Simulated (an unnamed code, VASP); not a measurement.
# MoSeS in two plane-wave programs, part 3 of 3

Wanted: the spread between two codes on one cell, functional and k mesh. The cell is taken from a series of runs on this material, whose earlier steps may have relaxed, scaled, displaced or heated it; both programs get it as it stands.

VASP 6.6.1 and the unnamed code.

So far: The starting structure; the unnamed code: zone-centre phonons, PBEsol, pair 1; VASP: zone-centre phonons, PBEsol, pair 1; Differences.

## (5) the unnamed code: zone-centre phonons, PBEsol, pair 2

Level of this step: the unnamed code beside VASP: Kohn-Sham DFT, plane waves, PBEsol (unnamed code).

Second derivatives magnify differences that forces hide, and they need a tight electronic threshold.

The cell is taken from a series of runs on this material, whose earlier steps may have relaxed, scaled, displaced or heated it; both programs get it as it stands.

The input, input.yaml:

```yaml
crystal:
  lattice:
    - [3.2671703519, 0.0, 0.0]
    - [-1.6335851759, 2.773973062, 0.0]
    - [0.0, 0.0, 30.4]
  atoms:
    - { symbol: Mo, position: [0.332473459, 0.6649469181, 0.3297377223] }
    - { symbol: S, position: [0.6671386235, 0.334277247, 0.379522745] }
    - { symbol: Se, position: [0.6670545841, 0.3341091682, 0.2742921643] }
  periodic: [true, true, false]
kpoints:
  mp_grid: { grid: [12, 12, 1] }
hamiltonian:
  xc: pbesol
  pseudopotentials: { kind: paw, paw: { folder: soft_1 }, xc_functional: pbe }
scf:
  occupations: { method: fixed }
output:
  eigenvalues: true
phonons:
  method: dfpt
```

Started as:

```console
$ dft run input.yaml --threads 4 --pin off --max-ram 16384MiB --backend cpu --events-out ev --progress --plain --runs-dir out
```

Numbers of over 12 decimals in the logs are rounded to 6 here.

The log of the run:

```text
zone centre: on kpoints.mp_grid the ground state, and the responses unless they are solved on pairs of k-points, stand on 43 of the mesh's 144 k-points, reduced under 2 symmetry operations, with k and −k counted as one. Each operation leaves every solved displacement unchanged or reverses it
[...]
Crystal: 3 atoms, lattice volume = 275.516 Å³
[...]
k-point 2: bands = [... 14 lower, -8.0926, -7.4205, -6.7765, -5.9073, -3.4660, -3.0731, -3.0673, -2.2925]
  k-point 42: bands = [... 14 lower, -8.8596, -8.6380, -7.3197, -6.1151, -3.7133, -3.1662, -2.6528, -1.2670]
[...]
ASR residual: 1.835e-4 → 0.000e0 eV/Å²; symmetrization residual: 1.276e-5 eV/Å²
  ASR residual per site (eV/Å²): 1.84e-4 5.13e-5 9.15e-5
  Γ frequencies (cm⁻¹): 0.00 0.00 0.00 204.73 206.38 290.26 348.34 352.63 437.94
[...]
[key lines of the parts left out:]
SCF converged after 14 iterations
Free energy (F): -11209.071350 eV
Fermi energy:    -5.679322 eV
```

Elapsed: 94 s, on 4 threads of Arm Neoverse V1, shared host; peak memory 1.3 GiB.

## (6) VASP: zone-centre phonons, PBEsol, pair 2

The same cell, functional and mesh now go to VASP, with its own data sets.

The input, INCAR:

```
SYSTEM = MoSeS
PREC = Accurate
ENCUT = 500
EDIFF = 1E-08
NELM = 120
ISMEAR = 0
SIGMA = 0.01
LREAL = .FALSE.
ALGO = Normal
GGA = PS
NBANDS = 19
LASPH = .TRUE.
LORBIT = 11
LWAVE = .FALSE.
LCHARG = .FALSE.
ISIF = 2
IBRION = 8
GGA_COMPAT = .FALSE.
EFERMI = MIDGAP
NELMDL = -8
KPAR = 2
```

The input, POSCAR:

```
MoSeS
1.0
    3.2671703519      0.0000000000      0.0000000000
   -1.6335851759      2.7739730620      0.0000000000
    0.0000000000      0.0000000000     30.4000000000
Mo S Se
1 1 1
Direct
    0.3324734590      0.6649469181      0.3297377223
    0.6671386235      0.3342772470      0.3795227450
    0.6670545841      0.3341091682      0.2742921643
```

The input, KPOINTS:

```
Automatic mesh
0
Gamma
12 12 1
0 0 0
```

PAW data sets: Mo_sv, S and Se (PBE family, release 64).

Started as:

```console
$ mpirun -np 2 vasp_std
```

The log of the run:

```text
[banner, memory and clock lines left out]
running    2 mpi-ranks, on    1 nodes
[...]
[... a notice as in an earlier step ...]

 LDA part: xc-table for (Slater+PW92), standard interpolation
 POSCAR, INCAR and KPOINTS ok, starting setup
[...]
entering main loop
       N       E                     dE             d eps       ncg     rms          rms(c)
DAV:   1     0.146105299967E+03    0.14611E+03   -0.12539E+04  2322   0.987E+02
DAV:   2    -0.106089898284E+02   -0.15671E+03   -0.15295E+03  2276   0.209E+02
DAV:   3    -0.236280311020E+02   -0.13019E+02   -0.12963E+02  2272   0.554E+01
DAV:   4    -0.237847150413E+02   -0.15668E+00   -0.15607E+00  2084   0.677E+00
[...]
DAV:  29    -0.224699370190E+02   -0.61654E-07    0.57816E-10  1258   0.784E-05    0.222E-05
DAV:  30    -0.224699370370E+02   -0.17947E-07    0.77482E-10  1142   0.316E-05    0.105E-05
DAV:  31    -0.224699370416E+02   -0.46539E-08    0.81808E-10  1093   0.157E-05
   1 F= -.22469937E+02 E0= -.22469937E+02  d E =0.000000E+00
[...]
RMM:   9    -0.683625897794E-01   -0.45725E-07    0.14199E-08  3009   0.134E-04    0.385E-05
RMM:  10    -0.683625013854E-01    0.88394E-07    0.10568E-08  3017   0.514E-05    0.147E-05
RMM:  11    -0.683625042992E-01   -0.29138E-08    0.26493E-09  3026   0.235E-05    0.611E-06
 first order change of Fermi-energy   0.23194E-01
 force on displaced ion       3 direction 2 :  -0.000  -8.701   0.255
 Linear response progress:
  Degree of freedom:   9/  9
       N       E                     dE             d eps       ncg     rms          rms(c)
RMM:   1    -0.140029093300E+00   -0.14003E+00   -0.74834E-03  4131   0.138E+00
RMM:   2    -0.130913502620E+00    0.91156E-02   -0.75935E-03  2743   0.394E-01    0.251E-01
RMM:   3    -0.130842700650E+00    0.70802E-04   -0.95199E-04  2647   0.134E-01    0.206E-01
RMM:   4    -0.130926111455E+00   -0.83411E-04   -0.32753E-04  2573   0.103E-01    0.515E-02
[...]
RMM:  16    -0.130916018073E+00   -0.16055E-07   -0.50211E-08  3036   0.552E-05    0.684E-06
RMM:  17    -0.130916052215E+00   -0.34142E-07   -0.43121E-08  2964   0.250E-05    0.527E-06
RMM:  18    -0.130916059807E+00   -0.75928E-08   -0.13343E-08  2956   0.195E-05    0.214E-06
 first order change of Fermi-energy  -0.77282E+00
 force on displaced ion       3 direction 3 :   0.000   0.256 -15.742
 Linear response finished
```

OUTCAR, selected parts (step 6):

```text
  Total       -1.2997185     -0.2762046      0.0702721     -0.0000000     -0.0020815     -0.0000000
  in kB       -7.5580936     -1.6061791      0.4086448     -0.0000000     -0.0121044     -0.0000000
  external PRESSURE =      -2.9185426 kB  Pullay stress =       0.0000000 kB

 POSITION                                       TOTAL-FORCE (eV/Angst)
 -----------------------------------------------------------------------------------
     -0.00000      1.84454     10.02403        -0.000000     -0.000764      0.044144
      1.63359      0.92728     11.53749        -0.000000     -0.000299      0.003777
      1.63359      0.92681      8.33848         0.000000      0.001063     -0.047921
 -----------------------------------------------------------------------------------
    total drift:                                0.000000      0.000029     -0.000112

[... 2 further parts left out ...]
```

## (7) Differences

What differs besides the data sets and the points named for the pairs above, as far as they apply: the data sets hold 36 valence electrons in the unnamed code (on its PAW soft_1 files) and 26 in VASP. Total energies have different zeros and are not compared.

Compared:

| quantity | unnamed code | VASP | difference |
| --- | --- | --- | --- |
| optical mode 1 (cm⁻¹) | 204.7 | 205.1 | -0.19 % |
| optical mode 2 (cm⁻¹) | 206.4 | 206.8 | -0.20 % |
| optical mode 3 (cm⁻¹) | 290.3 | 291.4 | -0.39 % |
| optical mode 4 (cm⁻¹) | 348.3 | 348.3 | +0.01 % |
| optical mode 5 (cm⁻¹) | 352.6 | 352.5 | +0.04 % |
| optical mode 6 (cm⁻¹) | 437.9 | 437.9 | +0.01 % |

Modes are paired by rising frequency, not by their patterns, so a pair may set unlike modes beside each other; they are those without the splitting of longitudinal modes. Where the cell holds vacuum, a pressure given here is an average over it and none of the material.

## (8) Outcome

```yaml
r_m_s_difference_of_the_optical_zone_centre_modes_each_program_s_sorted_by_frequency_zone_centre_phonons_pbesol_pair_1: 0.58 cm⁻¹
r_m_s_difference_of_the_optical_zone_centre_modes_each_program_s_sorted_by_frequency_zone_centre_phonons_pbesol_pair_2: 0.52 cm⁻¹
```

In words: The r.m.s. difference of the optical zone-centre modes, each program's sorted by frequency is 0.58 cm⁻¹ (zone-centre phonons, PBEsol, pair 1). The data sets hold unlike numbers of valence electrons (36 in the unnamed code and 26 in VASP), so part of the differences may come from the potentials. Such differences can come from data sets, numerical settings and the points named under the comparisons, not from the functional's error against experiment.

[Lines on the potential files, build, host, timing and source positions are cut from VASP's logs without a mark.]

[Logs are printed without paths, hosts, clocks, repeated set-up lines and the standing remarks that a program may print on its own settings, such as how far it seeks lower states.]

[Hosts, paths, dates, database ids (printed as entryN), source tags and the programs' standing remarks are cut or masked in the printed files.]

[VASP runs that did not converge can be left out without a line of their own.]
